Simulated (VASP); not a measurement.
Method: PBEsol GGA, VASP's PBE PAW potentials (set 64) (plane waves; VASP).

VASP input:

**KPOINTS**
```
Automatic mesh
0
Gamma
14 14 14
0 0 0
```

**POSCAR**
```
TaC
3.1419750
  0.0000000000   0.7071067671   0.7071067671
  0.6788224964   0.0000000000   0.7071067671
  0.6788224964   0.7071067671   0.0000000000
Ta C
1 1
Cartesian
  0.0000000000   0.0000000000   0.0000000000
  0.6788224964   0.7071067671   0.7071067671
```

INCAR:
```
! general
SYSTEM  = TaC
PREC    = Accurate
ENCUT   = 600   ! plane-wave cut-off (eV)
LREAL   = .False.   ! projection in real space or not
LASPH   = .True.

! electronic loop
EDIFF   = 1E-7   ! SCF stop (eV)
NELM    = 100   ! most electronic steps
ALGO    = Normal   ! blocked Davidson
LMAXMIX = 6   ! l cut-off of mixed one-centre charges

! smearing
ISMEAR  = 1
SIGMA   = 0.1

! functional
GGA     = PS   ! PBEsol

! ions
ISIF    = 2

! output
LWAVE   = .False.
LCHARG  = .False.
```

POTCAR, in this order: Ta_pv C (PBE.64 set). Program: vasp_std.

The resulting files:

**OUTCAR**
```
 ion  position               nearest neighbor table
   1  0.000  0.000  0.000-   2 2.13   2 2.13   2 2.22   2 2.22   2 2.22   2 2.22
   2  0.500  0.500  0.500-   1 2.13   1 2.13   1 2.22   1 2.22   1 2.22   1 2.22
  LATTYP: Found a body centered tetragonal cell.
 ALAT       =     3.1419749375
 C/A-ratio  =     1.3576450199
 Subroutine PRICEL returns:
 Original cell was already a primitive cell.
 Subroutine GETGRP returns: Found 16 space group operations
The static configuration has the point symmetry D_4h.
The dynamic configuration has the point symmetry D_4h.
 Subroutine INISYM returns: Found 16 space group operations
 Subroutine IBZKPT returns following result:
 Found    244 irreducible k-points:

 Following reciprocal coordinates:
            Coordinates               Weight
  0.000000  0.000000  0.000000      1.000000
  0.071429 -0.000000 -0.000000      8.000000
  0.142857 -0.000000 -0.000000      8.000000
  0.214286 -0.000000 -0.000000      8.000000
  0.285714  0.000000  0.000000      8.000000
  0.357143 -0.000000 -0.000000      8.000000
  0.428571 -0.000000 -0.000000      8.000000
  0.500000  0.000000  0.000000      4.000000
  0.071429  0.071429  0.000000      4.000000
  0.142857  0.071429  0.000000     16.000000
  0.214286  0.071429  0.000000     16.000000
  0.285714  0.071429  0.000000     16.000000
  0.357143  0.071429  0.000000     16.000000
  0.428571  0.071429 -0.000000     16.000000
  0.500000  0.071429 -0.000000     16.000000
 -0.428571  0.071429  0.000000     16.000000
 -0.357143  0.071429  0.000000     16.000000
 -0.285714  0.071429  0.000000     16.000000
 -0.214286  0.071429 -0.000000     16.000000
 -0.142857  0.071429  0.000000     16.000000
 -0.071429  0.071429  0.000000      8.000000
  0.142857  0.142857  0.000000      4.000000
  0.214286  0.142857  0.000000     16.000000
...
```

**OSZICAR**
```
       N       E                     dE             d eps       ncg     rms          rms(c)
DAV:   1     0.854198051517E+02    0.85420E+02   -0.90367E+03  5368   0.149E+03
DAV:   2    -0.231857431849E+02   -0.10861E+03   -0.10394E+03  6162   0.344E+02
DAV:   3    -0.266306841223E+02   -0.34449E+01   -0.33743E+01  6777   0.537E+01
DAV:   4    -0.266779379456E+02   -0.47254E-01   -0.46963E-01  6267   0.593E+00
DAV:   5    -0.266786822385E+02   -0.74429E-03   -0.74321E-03  6751   0.592E-01    0.280E+01
DAV:   6    -0.235081643697E+02    0.31705E+01   -0.13961E+01  5826   0.309E+01    0.112E+01
DAV:   7    -0.234504192873E+02    0.57745E-01   -0.27599E-01  6011   0.500E+00    0.645E+00
DAV:   8    -0.234214564430E+02    0.28963E-01   -0.54448E-02  5822   0.214E+00    0.326E-01
DAV:   9    -0.234206014817E+02    0.85496E-03   -0.66989E-03  6157   0.555E-01    0.162E-01
DAV:  10    -0.234204346262E+02    0.16686E-03   -0.10532E-03  6006   0.334E-01    0.272E-02
DAV:  11    -0.234204239805E+02    0.10646E-04   -0.44431E-05  6134   0.756E-02    0.163E-02
DAV:  12    -0.234204232450E+02    0.73549E-06   -0.27201E-06  6457   0.187E-02    0.497E-03
DAV:  13    -0.234204231272E+02    0.11778E-06   -0.96474E-08  3455   0.398E-03    0.118E-03
DAV:  14    -0.234204231297E+02   -0.25361E-08   -0.11076E-08  2912   0.135E-03
   1 F= -.23420423E+02 E0= -.23420386E+02  d E =-.112201E-03
```

File OUTCAR:
```
------------------------ aborting loop because EDIFF is reached ----------------------------------------
  FORCE on cell =-STRESS in cart. coord.  units (eV):
  Direction    XX          YY          ZZ          XY          YZ          ZX
  --------------------------------------------------------------------------------------
  Total        5.0596622      0.7381789      0.7381789     -0.0000000      0.0000000      0.0000000
  in kB      385.0062011     56.1704402     56.1704402     -0.0000000      0.0000000      0.0000000
  external PRESSURE =     165.7823605 kB  Pullay stress =       0.0000000 kB
  volume of cell :       21.06
      direct lattice vectors                 reciprocal lattice vectors
     0.000000000  2.221711785  2.221711785    -0.234428848  0.225051694  0.225051694
     2.132843313  0.000000000  2.221711785     0.234428848 -0.225051694  0.225051694
     2.132843313  2.221711785  0.000000000     0.234428848  0.225051694 -0.225051694
  FREE ENERGIE OF THE ION-ELECTRON SYSTEM (eV)
  ---------------------------------------------------
  free  energy   TOTEN  =       -23.4204231297 eV

  energy  without entropy=      -23.4203109289  energy(sigma->0) =      -23.42038573
```
(Selected blocks of OUTCAR.)

The compound is TaC in the rock salt structure. This cell was strained or had an atom moved on purpose. The electron count is odd and the run is not spin-polarised, which forces a metal.
